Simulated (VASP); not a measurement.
Input for VASP

KPOINTS:
```
Automatic mesh
0
Gamma
6 6 6
0 0 0
```

### INCAR
```
SYSTEM = HoAs
PREC = Accurate
ENCUT = 400
EDIFF = 1E-6
NELM = 100
ALGO = Normal
LREAL = .FALSE.
LASPH = .TRUE.
ISMEAR = 1
SIGMA = 0.5
GGA = PE
LMAXMIX = 6
LWAVE = .FALSE.
LCHARG = .FALSE.
ISIF = 2
```

### POSCAR
```
HoAs
1
    2.0463550000     1.1814640000     3.5023270000
   -2.0463550000     1.1814640000     3.5023270000
    0.0000000000    -2.3629270000     3.5023270000
Ho As
1 1
Direct
  0.7624000000   0.7624000000   0.7624000000
  0.2376000000   0.2376000000   0.2376000000
```

POTCAR, in this order: Ho_3 As (PBE.64 set). Program: vasp_std.

Output

### standard output
```
 POSCAR found type information on POSCAR HoAs
 POSCAR found :  2 types and       2 ions
 Reading from existing POTCAR
 Reading from existing POTCAR
 LDA part: xc-table for (Slater+PW92), standard interpolation
 POSCAR, INCAR and KPOINTS ok, starting setup
 WAVECAR not read
 entering main loop
       N       E                     dE             d eps       ncg     rms          rms(c)
DAV:   1     0.405761054140E+02    0.40576E+02   -0.56988E+03   819   0.953E+02
DAV:   2    -0.910289550145E+01   -0.49679E+02   -0.44497E+02  1093   0.285E+02
DAV:   3    -0.123383559499E+02   -0.32355E+01   -0.30674E+01  1189   0.570E+01
DAV:   4    -0.123864149472E+02   -0.48059E-01   -0.48016E-01  1152   0.445E+00
DAV:   5    -0.123868218000E+02   -0.40685E-03   -0.40665E-03  1194   0.399E-01    0.214E+01
DAV:   6    -0.120522846137E+02    0.33454E+00   -0.95655E-01  1208   0.745E+00    0.136E+01
DAV:   7    -0.120612368113E+02   -0.89522E-02   -0.33336E-01  1296   0.510E+00    0.243E+00
DAV:   8    -0.120524014713E+02    0.88353E-02   -0.67105E-02  1181   0.195E+00    0.128E-01
DAV:   9    -0.120524291393E+02   -0.27668E-04   -0.18090E-03  1133   0.332E-01    0.102E-01
DAV:  10    -0.120524602468E+02   -0.31108E-04   -0.88796E-05  1146   0.750E-02    0.726E-02
DAV:  11    -0.120524650279E+02   -0.47810E-05   -0.37123E-05  1170   0.399E-02    0.439E-02
DAV:  12    -0.120524637573E+02    0.12706E-05   -0.17404E-06   652   0.139E-02    0.163E-02
DAV:  13    -0.120524635853E+02    0.17205E-06   -0.32446E-06   984   0.148E-02
   1 F= -.12052464E+02 E0= -.12057974E+02  d E =0.165308E-01
```

File OUTCAR:
```
------------------------ aborting loop because EDIFF is reached ----------------------------------------
  FORCE on cell =-STRESS in cart. coord.  units (eV):
  Direction    XX          YY          ZZ          XY          YZ          ZX
  --------------------------------------------------------------------------------------
  Total        0.1328356      0.1328356     -1.4937251      0.0000000     -0.0000001      0.0000000
  in kB        4.1890531      4.1890535    -47.1055398      0.0000000     -0.0000045      0.0000000
  external PRESSURE =     -12.9091444 kB  Pullay stress =       0.0000000 kB
  volume of cell :       50.81
      direct lattice vectors                 reciprocal lattice vectors
     2.046355000  1.181464000  3.502327000     0.244336882  0.141067958  0.095174804
    -2.046355000  1.181464000  3.502327000    -0.244336882  0.141067958  0.095174804
     0.000000000 -2.362927000  3.502327000     0.000000000 -0.282135916  0.095174844
 POSITION                                       TOTAL-FORCE (eV/Angst)
 -----------------------------------------------------------------------------------
      0.00000      0.00000      8.01052         0.000000     -0.000000     -1.009159
      0.00000      0.00000      2.49646         0.000000      0.000000      1.009159
 -----------------------------------------------------------------------------------
    total drift:                               -0.000000      0.000000     -0.000059
  FREE ENERGIE OF THE ION-ELECTRON SYSTEM (eV)
  ---------------------------------------------------
  free  energy   TOTEN  =       -12.0524635853 eV

  energy  without entropy=      -12.0689944056  energy(sigma->0) =      -12.05797386
```
(Selected blocks of OUTCAR.)

Task: The run ends quietly. Is anything wrong with it?

Result: The cause: Methfessel-Paxton smearing, 0.5 eV wide, was used on a material with a very small gap (0.04 eV in PBE on this k-mesh, without spin–orbit coupling, which could close so small a gap). The run ends without an error. Against the sound run, the energy per atom (σ→0) drops by 0.001 eV/atom; the pressure decreases by 0.02 GPa; the largest force increases by 0.019 eV/Å. The bands hardly move, but the Fermi level falls from 3.72 to 3.58 eV, below the top of the valence band, so the run reads as a metal. To mend it, set ISMEAR = 0, set SIGMA = 0.05.

The mended run (PBE GGA, plane waves, VASP's PBE PAW potentials (set 64)) converges, and its OSZICAR ends with
```
   1 F= -.12055408E+02 E0= -.12055141E+02  d E =-.535398E-03
```

The structure was generated: HoAs was put into the alpha-GeTe type (R3m), which need not be its known phase. Neither the cell nor the atoms were relaxed at this level, so the forces are large and the small gap holds for this geometry only. The 4f electrons are frozen in the core of the lanthanide potential, so 4f levels, which can set the real gap, and their magnetism are missing.
